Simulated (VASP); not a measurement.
Computed with PBE GGA, VASP's PBE PAW potentials (set 64) (plane waves; VASP).

A VASP calculation is set up with these files.

POSCAR:
```
ZrB2
1.0
  1.5846316267  -2.7446629585   0.0000000000
  1.5846316267   2.7446629585   0.0000000000
  0.0000000000   0.0000000000   3.5469256301
Zr B
1 2
Direct
  1.0000000000   1.0000000000   1.0000000000
  0.3424415865   0.6575584135   0.5000000000
  0.6666670000   0.3333330000   0.5000000000
```

### KPOINTS
```
Regular mesh
0
Gamma
  10 10 8
```

INCAR:
```
LREAL = F   ! projection in real space or not
ISIF = 2
ALGO = Normal
EDIFF = 1E-7
SIGMA = 0.1   ! width (eV)
LASPH = T   ! aspherical one-centre terms
NELM = 100   ! most electronic steps
LWAVE = F
LMAXMIX = 4
ENCUT = 600   ! plane-wave cut-off (eV)
GGA = PE   ! PBE
PREC = Accurate
SYSTEM = ZrB2
ISMEAR = 1
LCHARG = F
```

POTCAR, in this order: Zr_sv B (PBE.64 set). Program: vasp_std.

Output of the run:

**OSZICAR**
```
       N       E                     dE             d eps       ncg     rms          rms(c)
DAV:   1     0.124223939000E+03    0.12422E+03   -0.10821E+04  4030   0.155E+03
DAV:   2    -0.210982102978E+02   -0.14532E+03   -0.14081E+03  4709   0.359E+02
DAV:   3    -0.274717080971E+02   -0.63735E+01   -0.62517E+01  6413   0.651E+01
DAV:   4    -0.276526332030E+02   -0.18093E+00   -0.18083E+00  5277   0.983E+00
DAV:   5    -0.276563508203E+02   -0.37176E-02   -0.37175E-02  6091   0.123E+00    0.214E+01
DAV:   6    -0.249889366537E+02    0.26674E+01   -0.79041E+00  4858   0.199E+01    0.867E+00
DAV:   7    -0.249593608487E+02    0.29576E-01   -0.89585E-01  6157   0.622E+00    0.309E+00
DAV:   8    -0.249604791081E+02   -0.11183E-02   -0.96773E-02  4871   0.291E+00    0.788E-01
DAV:   9    -0.249577389358E+02    0.27402E-02   -0.16344E-02  5107   0.106E+00    0.142E-01
DAV:  10    -0.249577069905E+02    0.31945E-04   -0.84528E-04  5241   0.274E-01    0.428E-02
DAV:  11    -0.249577206947E+02   -0.13704E-04   -0.32466E-05  5408   0.686E-02    0.130E-02
DAV:  12    -0.249577205264E+02    0.16833E-06   -0.19603E-06  5337   0.143E-02    0.369E-03
DAV:  13    -0.249577205418E+02   -0.15374E-07   -0.26649E-07  4600   0.450E-03
   1 F= -.24957721E+02 E0= -.24957791E+02  d E =0.211838E-03
```

File OUTCAR:
```
------------------------ aborting loop because EDIFF is reached ----------------------------------------
  FORCE on cell =-STRESS in cart. coord.  units (eV):
  Direction    XX          YY          ZZ          XY          YZ          ZX
  --------------------------------------------------------------------------------------
  Total        0.1555690      0.0339741      0.0273579      0.0000000      0.0000000      0.0000000
  in kB        8.0785628      1.7642466      1.4206741      0.0000000      0.0000000      0.0000000
  external PRESSURE =       3.7544945 kB  Pullay stress =       0.0000000 kB
  volume of cell :       30.85
      direct lattice vectors                 reciprocal lattice vectors
     1.584631627 -2.744662959  0.000000000     0.315530746 -0.182171730  0.000000000
     1.584631627  2.744662959  0.000000000     0.315530746  0.182171730  0.000000000
     0.000000000  0.000000000  3.546925630     0.000000000  0.000000000  0.281934302
 POSITION                                       TOTAL-FORCE (eV/Angst)
 -----------------------------------------------------------------------------------
      0.00000      0.00000      0.00000         0.000000     -0.315136      0.000000
      1.58463      0.86489      1.77346         0.000000      0.780417      0.000000
      1.58463     -0.91489      1.77346         0.000000     -0.465281      0.000000
 -----------------------------------------------------------------------------------
    total drift:                               -0.000000     -0.000011      0.000000
  FREE ENERGIE OF THE ION-ELECTRON SYSTEM (eV)
  ---------------------------------------------------
  free  energy   TOTEN  =       -24.9577205418 eV

  energy  without entropy=      -24.9579323800  energy(sigma->0) =      -24.95779115
```
(Selected blocks of OUTCAR.)

### OUTCAR
```
 val. band max:       10.3720312770   @ k =   0.5000   0.3000   0.0000

 cond. band min:      10.4190327052   @ k =  -0.2000   0.4000   0.1250


 Fermi energy:        10.3966146810

 k-point     1 :       0.0000    0.0000    0.0000
  band No.  band energies     occupation
      1     -38.1679      2.00000
      2     -16.3509      2.00000
      3     -15.8108      2.00000
      4     -15.7906      2.00000
      5      -2.2314      2.00000
      6       7.6895      2.00000
      7       7.9052      2.00000
      8       8.0849      2.00000
      9       8.0994      2.00000
     10      13.8314      0.00000
     11      13.9080      0.00000
     12      14.4357      0.00000
     13      14.7379      0.00000

 k-point     2 :       0.1000    0.0000    0.0000
  band No.  band energies     occupation
      1     -38.1569      2.00000
      2     -16.3345      2.00000
      3     -15.9025      2.00000
      4     -15.8155      2.00000
      5      -2.0317      2.00000
      6       7.3460      2.00000
      7       7.8466      2.00000
      8       7.8793      2.00000
      9       8.0911      2.00000
     10      13.5448      0.00000
     11      13.7595      0.00000
     12      14.0917      0.00000
     13      14.1775      0.00000

 k-point     3 :      -0.1000    0.1000    0.0000
  band No.  band energies     occupation
      1     -38.1569      2.00000
      2     -16.3347      2.00000
      3     -15.8860      2.00000
      4     -15.8315      2.00000
      5      -2.0348      2.00000
      6       7.1499      2.00000
      7       7.9066      2.00000
      8       8.0811      2.00000
      9       8.0905      2.00000
     10      13.5964      0.00000
     11      13.7096      0.00000
     12      13.9693      0.00000
     13      14.1504      0.00000

 k-point     4 :       0.2000    0.0000    0.0000
  band No.  band energies     occupation
      1     -38.1280      2.00000
      2     -16.2913      2.00000
      3     -16.1456      2.00000
...
```

The compound is ZrB2 in the AlB2 type structure. This cell was strained or had an atom moved on purpose.
